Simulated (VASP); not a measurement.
# VASP on Li2Nb: levels and jobs varied, part 3 of 5

Aim: see what Li2Nb gives as the level of theory, the job and the settings change. The cell is generated by rule, not measured, and may not be a known phase.

VASP 6.6.1, plane waves and PAW; the level of theory is named at each step.

Still holding for the runs below: This run has no spin polarisation. Its electron count is odd, so without a moment it is a metal by construction. The k-mesh is coarse for a metal.

So far, pressure (GPa): step 2 (rough relaxation of the start cell) 0.200.

## (3) Second relaxation (continued)

Level of this step: PBE; plane waves and PAW (Li_sv, Nb_sv); invented cell (VASP).

Parts of OUTCAR (step 3):

```text
  LATTYP: Found a hexagonal cell.
 ALAT       =     5.0599064902
 C/A-ratio  =     0.4875659798

The static configuration has the point symmetry D_6h.

 Found     16 irreducible k-points:

   k-points           NKPTS =     16   k-points in BZ     NKDIM =     16   number of bands    NBANDS=     15

   dimension x,y,z NGX =    32 NGY =   32 NGZ =   16
   dimension x,y,z NGXF=    64 NGYF=   64 NGZF=   32

   ENCUT  =  650.0 eV  47.77 Ry    6.91 a.u.  10.52 10.52  5.13*2*pi/ulx,y,z

   NELECT =      19.0000    total number of electrons

 E-fermi :   4.2401

 k-point     1 :       0.0000    0.0000    0.0000
  band No.  band energies     occupation
    ...
      6     -24.6953      2.00000
      7      -0.1403      2.00000
      8       1.6167      2.00000
      9       2.5123      2.00000
     10       2.5123      2.00000
     11       6.6425      0.00000
     12       6.6425      0.00000
     13       9.4506      0.00000
     14       9.4534      0.00000
     15       9.4946      0.00000

 k-point     2 :       0.2500   -0.0000    0.0000
  band No.  band energies     occupation
    ...
      6     -24.6952      2.00000
      7       0.2621      2.00000
      8       1.6272      2.00000
      9       2.4433      2.00000
     10       2.8992      2.00000
     11       4.8717      0.00001
     12       5.5548      0.00000
     13       9.4340      0.00000
     14       9.4458      0.00000
     15       9.7896      0.00000

  Total        0.0944030      0.0944030      0.0348148     -0.0000000      0.0000000      0.0000000
  in kB        2.7948888      2.7948888      1.0307249     -0.0000000      0.0000000      0.0000000
  external PRESSURE =       2.2068342 kB  Pullay stress =       0.0000000 kB

  energy-cutoff  :      650.00
  volume of cell :       54.12
      direct lattice vectors                 reciprocal lattice vectors
     5.084231956 -0.000000001  0.000000000     0.196686542  0.113557028 -0.000000000
    -2.542115985  4.403074034 -0.000000000     0.000000000  0.227114055 -0.000000000
     0.000000000  0.000000000  2.417410427    -0.000000000  0.000000000  0.413665792

 POSITION                                       TOTAL-FORCE (eV/Angst)
 -----------------------------------------------------------------------------------
     -0.00000      2.93538      1.20871         0.000000      0.000000     -0.000000
      2.54212      1.46769      1.20871        -0.000000     -0.000000      0.000000
     -2.54212      4.40307      1.20871         0.000000      0.000000      0.000000
 -----------------------------------------------------------------------------------
    total drift:                               -0.000000      0.000000     -0.000000

  FREE ENERGIE OF THE ION-ELECTRON SYSTEM (eV)
  ---------------------------------------------------
  free  energy   TOTEN  =       -12.1923314744 eV

  energy  without entropy=      -12.1730899174  energy(sigma->0) =      -12.18271070

 total charge
# of ion       s       p       d       tot
------------------------------------------
    1        2.035   0.060   0.000   2.095
    2        2.035   0.060   0.000   2.095
    3        2.209   5.943   2.697  10.849
--------------------------------------------------
tot          6.279   6.062   2.697  15.038

[... 2 parts as in an earlier step ...]

[... 7 further parts left out ...]
```

CONTCAR:

```
Li2Nb
   1.00000000000000
     5.0842319560833156   -0.0000000013526305    0.0000000000000000
    -2.5421159853164386    4.4030740339482977   -0.0000000000000000
     0.0000000000000000    0.0000000000000000    2.4174104269973049
  Li              Nb
     2     1
Direct
     0.3333333300000021    0.6666666699999979    0.5000000000000000
     0.6666666699999979    0.3333333300000021    0.5000000000000000
     0.0000000000000000    1.0000000000000000    0.5000000000000000
```

Step by step:

| step | energy less that of the first step (eV) | largest force (eV/Å) | pressure (GPa) | volume (Å³) |
| --- | --- | --- | --- | --- |
| 1 | 0.0000 | 0.0000 | -1.34 | 54.70 |
| 2 | -0.0154 | 0.0000 | 0.99 | 53.49 |
| 3 | -0.0238 | 0.0000 | 0.38 | 53.83 |
| 4 | -0.0245 | 0.0000 | 0.22 | 54.12 |

| conventional cell, symmetrised | before | after | change |
| --- | --- | --- | --- |
| a (Å) | 5.060 | 5.084 | +0.5 % |
| b (Å) | 5.060 | 5.084 | +0.5 % |
| c (Å) | 2.467 | 2.417 | -2.0 % |
| volume (Å³/atom) | 18.23 | 18.04 | -1.1 % |

The relaxed structure:

```xyz
3
Lattice="5.0842 0.0000 0.0000 -2.5421 4.4031 0.0000 0.0000 0.0000 2.4174" Properties=species:S:1:pos:R:3 pbc="T T T"
Li    0.0000    2.9354    1.2087
Li    2.5421    1.4677    1.2087
Nb    0.0000    0.0000    1.2087
```

Numbers from this step:

```
irreducible k-points            : 16
free energy (TOTEN)             : -12.19 eV
energy at zero smearing         : -12.18 eV
Fermi energy                    : 4.240 eV
pressure                        : 0.2207 GPa
SCF cycles over all ionic steps : 138
```

It ends with forces that vanish by symmetry and a pressure of 0.22 GPa.

## (4) Reference run

A single point writes out density, ELF and potential.

Contents of INCAR:

```
SYSTEM = Li2Nb
PREC = Accurate
ENCUT = 650
EDIFF = 1E-06
NELM = 100
ISMEAR = -1
SIGMA = 0.05
LREAL = .FALSE.
ALGO = Normal
GGA = PE
NBANDS = 15
LORBIT = 11
LWAVE = .FALSE.
LCHARG = .TRUE.
ISIF = 2
LELF = .TRUE.
LVHAR = .TRUE.
```

Contents of POSCAR:

```
Li2Nb
1.0
    5.0842319561     -0.0000000014      0.0000000000
   -2.5421159853      4.4030740339      0.0000000000
    0.0000000000      0.0000000000      2.4174104270
Li Nb
2 1
Direct
    0.3333333300      0.6666666700      0.5000000000
    0.6666666700      0.3333333300      0.5000000000
    0.0000000000      0.0000000000      0.5000000000
```

Contents of KPOINTS:

```
Automatic mesh
0
Gamma
5 5 9
0 0 0
```

The projector-augmented-wave data sets are Li_sv and Nb_sv (PBE family, release 64).

Run with:

```bash
mpirun -np 1 vasp_std
```

The program printed:

```text
[... set-up lines as in an earlier step ...]
 entering main loop
       N       E                     dE             d eps       ncg     rms          rms(c)
DAV:   1     0.168659332330E+03    0.16866E+03   -0.10466E+04   750   0.146E+03
DAV:   2     0.591211487931E+01   -0.16275E+03   -0.15791E+03   911   0.443E+02
DAV:   3    -0.117238654680E+02   -0.17636E+02   -0.17354E+02  1416   0.875E+01
DAV:   4    -0.126684714510E+02   -0.94461E+00   -0.94126E+00  1025   0.257E+01
DAV:   5    -0.127398442866E+02   -0.71373E-01   -0.71334E-01  1331   0.589E+00    0.645E+00
DAV:   6    -0.121181193340E+02    0.62172E+00   -0.33118E+00  1293   0.115E+01    0.207E+00
DAV:   7    -0.120770544243E+02    0.41065E-01   -0.33678E-01   977   0.301E+00    0.127E+00
DAV:   8    -0.120767740518E+02    0.28037E-03   -0.43035E-02  1327   0.188E+00    0.477E-01
DAV:   9    -0.120783208313E+02   -0.15468E-02   -0.88827E-03  1083   0.733E-01    0.110E-01
DAV:  10    -0.120782849979E+02    0.35833E-04   -0.14450E-03  1307   0.284E-01    0.804E-02
DAV:  11    -0.120782888133E+02   -0.38153E-05   -0.86158E-05  1025   0.949E-02    0.157E-02
DAV:  12    -0.120782828656E+02    0.59477E-05   -0.10300E-05  1059   0.294E-02    0.406E-03
DAV:  13    -0.120782828414E+02    0.24116E-07   -0.10787E-06   727   0.121E-02
   1 F= -.12078283E+02 E0= -.12064009E+02  d E =-.285468E-01
```

Run time: 34 s. Hardware: 1 MPI rank of AMD EPYC 7R43, shared host; peak memory 0.15 GiB.

OUTCAR, selected parts (step 4):

```text
  LATTYP: Found a hexagonal cell.
 ALAT       =     5.0842319561
 C/A-ratio  =     0.4754720964

The static configuration has the point symmetry D_6h.

 Found     25 irreducible k-points:

   k-points           NKPTS =     25   k-points in BZ     NKDIM =     25   number of bands    NBANDS=     15

   dimension x,y,z NGX =    42 NGY =   42 NGZ =   20
   dimension x,y,z NGXF=    84 NGYF=   84 NGZF=   40

   ENCUT  =  650.0 eV  47.77 Ry    6.91 a.u.  10.57 10.57  5.03*2*pi/ulx,y,z

   NELECT =      19.0000    total number of electrons

 E-fermi :   4.3261

 k-point     1 :       0.0000    0.0000    0.0000
  band No.  band energies     occupation
    ...
      6     -25.1426      2.00000
      7      -0.1650      2.00000
      8       1.1857      2.00000
      9       2.4768      2.00000
     10       2.4768      2.00000
     11       6.6265      0.00000
     12       6.6265      0.00000
     13       9.1541      0.00000
     14       9.1541      0.00000
     15       9.4615      0.00000

 k-point     2 :       0.2000    0.0000    0.0000
  band No.  band energies     occupation
    ...
      6     -25.1426      2.00000
      7       0.0867      2.00000
      8       1.2027      2.00000
      9       2.4414      2.00000
     10       2.7244      2.00000
     11       5.3003      0.00000
     12       5.8478      0.00000
     13       9.1447      0.00000
     14       9.1523      0.00000
     15       9.7084      0.00000

  Total        0.0902298      0.0902298     -0.9337876     -0.0000000      0.0000000     -0.0000000
  in kB        2.6713379      2.6713379    -27.6456585     -0.0000000      0.0000000     -0.0000000
  external PRESSURE =      -7.4343276 kB  Pullay stress =       0.0000000 kB

  energy-cutoff  :      650.00
  volume of cell :       54.12
      direct lattice vectors                 reciprocal lattice vectors
     5.084231956 -0.000000001  0.000000000     0.196686542  0.113557028  0.000000000
    -2.542115985  4.403074034  0.000000000     0.000000000  0.227114055  0.000000000
     0.000000000  0.000000000  2.417410427     0.000000000  0.000000000  0.413665792

 POSITION                                       TOTAL-FORCE (eV/Angst)
 -----------------------------------------------------------------------------------
     -0.00000      2.93538      1.20871        -0.000000      0.000000      0.000000
      2.54212      1.46769      1.20871         0.000000      0.000000     -0.000000
      0.00000      0.00000      1.20871        -0.000000      0.000000     -0.000000
 -----------------------------------------------------------------------------------
    total drift:                                0.000000      0.000000     -0.000000

  FREE ENERGIE OF THE ION-ELECTRON SYSTEM (eV)
  ---------------------------------------------------
  free  energy   TOTEN  =       -12.0782828414 eV

  energy  without entropy=      -12.0497360283  energy(sigma->0) =      -12.06400943

 total charge
# of ion       s       p       d       tot
------------------------------------------
    1        2.036   0.058   0.000   2.094
    2        2.036   0.058   0.000   2.094
    3        2.214   5.935   2.671  10.819
--------------------------------------------------
tot          6.285   6.052   2.671  15.008

[... 2 parts as in an earlier step ...]

[... 6 further parts left out ...]
```

Numbers from this step:

* SCF cycles: 13
* irreducible k-points: 25
* free energy (TOTEN): -12.08 eV
* energy at zero smearing: -12.06 eV
* Fermi energy: 4.326 eV
* pressure: -0.7434 GPa

Valence density in the ab plane at fractional z = 0.500, with atoms of Li and Nb within 0.2 Å of it. It is the smooth field of the valence electrons, not physical close to the nuclei.

Values in e/Å³, 14 rows by 14 columns, each cell a mean:
```
5.6 2.8 0.7 0.2 0.1 0.1 0.1 0.1 0.1 0.1 0.2 1.0 3.5 6.0
2.3 0.8 0.2 0.1 0.1 0.1 0.1 0.1 0.1 0.1 0.3 1.0 2.6 3.5
0.5 0.2 0.1 0.1 0.2 0.5 0.3 0.1 0.1 0.1 0.2 0.5 1.0 1.0
0.2 0.1 0.1 0.3 2.3 4.1 1.0 0.1 0.1 0.1 0.2 0.2 0.3 0.2
0.1 0.1 0.1 1.3 6.6 5.7 0.6 0.1 0.1 0.1 0.1 0.1 0.1 0.1
0.1 0.1 0.1 1.2 3.1 1.2 0.1 0.1 0.1 0.1 0.1 0.1 0.1 0.1
0.1 0.1 0.1 0.2 0.2 0.1 0.1 0.1 0.1 0.1 0.1 0.1 0.1 0.1
0.1 0.1 0.1 0.1 0.1 0.1 0.1 0.1 0.1 0.6 1.0 0.3 0.1 0.1
0.1 0.1 0.1 0.1 0.1 0.1 0.1 0.1 1.2 5.7 4.1 0.5 0.1 0.1
0.1 0.2 0.2 0.2 0.1 0.1 0.1 0.2 3.1 6.6 2.3 0.2 0.1 0.1
0.4 0.6 0.5 0.3 0.2 0.1 0.1 0.2 1.2 1.3 0.3 0.1 0.1 0.2
1.8 2.2 1.4 0.5 0.2 0.1 0.1 0.1 0.1 0.1 0.1 0.1 0.2 0.7
4.9 4.5 2.2 0.6 0.2 0.1 0.1 0.1 0.1 0.1 0.1 0.2 0.8 2.8
7.0 4.9 1.8 0.4 0.1 0.1 0.1 0.1 0.1 0.1 0.2 0.5 2.3 5.6
```
Columns run along a (5.1 Å), rows up along b (5.1 Å). Atoms in or near the plane, at fractional coordinates: Li at (0.33, 0.67), Li at (0.67, 0.33), Nb at (0.00, 0.00).

ELF in the ab plane at fractional z = 0.500, with atoms of Li and Nb within 0.2 Å of it. It is the smooth field of the valence electrons, not physical close to the nuclei.

Ten even steps from '_' (0.30 × 1e-1) to '@' (9.47 × 1e-1), each cell a mean:
```
##**--..--==----==::..==####
**--..::::____..::::..==####
::..::..__..____::::..::====
..::..__++%%::__::::........
----__--@@@@..__----::::::::
==::__--##--__::==--::::::==
==..________::==::______..--
==--......--==::__..::____--
==--::::--==--__--@@%%..__==
::......::--..__##@@++__::--
::::::....::..__----__..::..
++**++::..::..______..::..--
####**::..----..::--::..--**
####++::::========--..::**##
```
Columns run along a (5.1 Å), rows up along b (5.1 Å). Atoms in or near the plane, at fractional coordinates: Li at (0.33, 0.67), Li at (0.67, 0.33), Nb at (0.00, 0.00).

Electrostatic potential energy in the ab plane at fractional z = 0.500, with atoms of Li and Nb within 0.2 Å of it. With pseudopotentials it is smooth inside the atoms' cores, unlike the true potential.

Ten even steps from '_' (-64 eV) to '@' (2 eV), each cell a mean:
```
__..**@@@@@@@@@@@@@@@@++____
::**%%@@@@@@@@@@@@@@%%++..__
##@@@@@@@@%%%%@@@@@@@@##++++
@@@@@@%%++--##@@@@@@@@@@%%@@
@@@@@@**::::##@@@@@@@@@@@@@@
@@@@@@**==##@@@@@@@@@@@@@@@@
@@@@@@%%%%@@@@@@@@@@@@@@@@@@
@@@@@@@@@@@@@@@@@@####%%@@@@
@@@@@@@@@@@@@@@@##::--%%@@@@
@@@@@@@@@@@@@@%%==::++@@@@@@
%%####%%@@@@@@%%****%%@@@@@@
--::==##@@@@@@@@@@@@@@@@%%**
____::##@@@@@@@@@@@@@@@@**..
____--%%@@@@@@@@@@@@@@##::__
```
Columns run along a (5.1 Å; values clipped at the 3rd and 97th percentile), rows up along b (5.1 Å). Atoms in or near the plane, at fractional coordinates: Li at (0.33, 0.67), Li at (0.67, 0.33), Nb at (0.00, 0.00).

In this run the pressure is -0.74 GPa, with stress components up to 2.76 GPa and forces up to 0.000 eV/Å, so either the cell is not fully relaxed at these settings or the loop stopped before the stress settled.

[end of part 3 of 5]

[Lines on the potential files, build, host, timing and source positions are cut from VASP's logs without a mark.]

[Logs are printed without paths, hosts, clocks, repeated set-up lines and the standing remarks that a program may print on its own settings, such as how far it seeks lower states.]

[Hosts, paths, dates, database ids (printed as entryN), source tags and the programs' standing remarks are cut or masked in the printed files.]

[A measured line is paired with the nearest computed mode of its activity, which favours agreement.]

[In band tables of VASP the shares of atoms and orbitals are scaled to a sum of 1 inside the atoms' spheres.]
